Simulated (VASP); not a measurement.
# GeH₂BrCl: constrained RPA: how the levels kept from screening move one pair's Coulomb integrals

GeH₂BrCl, molecule in box, 5 atoms in the cell. PBE, constrained RPA for the effective Coulomb interaction; PAW potentials Cl_GW, Ge_d_GW, Br_GW, H_GW (PBE set).

Room added around the molecule (Å): 8; Target states: HOMO and LUMO; Empty bands asked for: 368; Cutoff of the response function (eV): 80.

## Input

INCAR.step1:
```
ENCUT = 420
PREC = Accurate
ISMEAR = -1
SIGMA = 0.02
LASPH = True
EDIFF = 1E-7
GGA = PE
ALGO = Normal
NELM = 150
LWAVE = True
LCHARG = False
```

INCAR.step2, as INCAR.step1 but for:
```
- NELM = 150
+ NELM = 40
+ NELMIN = 12
+ NBANDS = 383
+ LOPTICS = True
```

INCAR.step3:
```
ENCUT = 420
PREC = Accurate
ISMEAR = -1
SIGMA = 0.02
LASPH = True
GGA = PE
ALGO = CRPA
NBANDS = 384
ENCUTGW = 80
PRECFOCK = Fast
LOCALIZED_BASIS = BLOCH
LWAVE = False
LCHARG = False
NTARGET_STATES = 15 16
```

INCAR.step4, as INCAR.step3 but for:
```
+ NCRPA_BANDS = 15 16
```

INCAR.step5 to INCAR.step6 change the same tag again: NCRPA_BANDS = 14 15 16 17, 13 14 15 16 17 18.

KPOINTS:
```
k-points
0
Gamma
  1 1 1
```

POSCAR:
```
GeH2BrCl
1.0
   11.3600000000      0.0000000000      0.0000000000
    0.0000000000     10.3600000000      0.0000000000
    0.0000000000      0.0000000000     10.4000000000
Cl Ge Br H
1 1 1 2
Direct
    0.3522799200      0.5218243300      0.6031057800
    0.5045510500      0.4847393800      0.4875192400
    0.6477200800      0.3956949800      0.6152115400
    0.4705633800      0.3859845600      0.3847884600
    0.5497447200      0.6140154400      0.4366538500
```

Commands (each step's output is kept before the next begins):
```
cat potpaw_PBE.64/Cl_GW/POTCAR potpaw_PBE.64/Ge_d_GW/POTCAR potpaw_PBE.64/Br_GW/POTCAR potpaw_PBE.64/H_GW/POTCAR > POTCAR
cp INCAR.step1 INCAR
mpirun -np 4 vasp_std > vasp.out
cp INCAR.step2 INCAR
mpirun -np 4 vasp_std > vasp.out
cp INCAR.step3 INCAR
mpirun -np 4 vasp_std > vasp.out
rm WFULL*.tmp
cp INCAR.step4 INCAR
mpirun -np 4 vasp_std > vasp.out
rm WFULL*.tmp
cp INCAR.step5 INCAR
mpirun -np 4 vasp_std > vasp.out
rm WFULL*.tmp
cp INCAR.step6 INCAR
mpirun -np 4 vasp_std > vasp.out
```

## Result

- Smallest screened Coulomb mean in the table (eV): 6.17
- Largest (eV): 6.21

The same integrals with different levels kept from screening:

| Transitions left out of the screening | Number of target states | Screened Coulomb mean (eV) | Screened exchange between states (eV) | Bare exchange between states (eV) |
|---|---|---|---|---|
| nothing | 2 | 6.17 | 0.16 | 0.26 |
| HOMO and LUMO (bands 15 to 16) | 2 | 6.17 | 0.18 | 0.26 |
| HOMO-1 to LUMO+1 (bands 14 to 17) | 2 | 6.19 | 0.18 | 0.26 |
| HOMO-2 to LUMO+2 (bands 13 to 18) | 2 | 6.21 | 0.19 | 0.26 |

Target levels:

| Band | Energy (eV) | Occupation |
|---|---|---|
| 15 | -6.82 | 1.00 |
| 16 | -1.79 | 0.00 |

Limits: another level lies only 0.10 eV from the targets, so small changes of the settings can swap it in.

VASP 6.6.1 took 513 s on 4 cores (AMD EPYC 7571), a shared host.
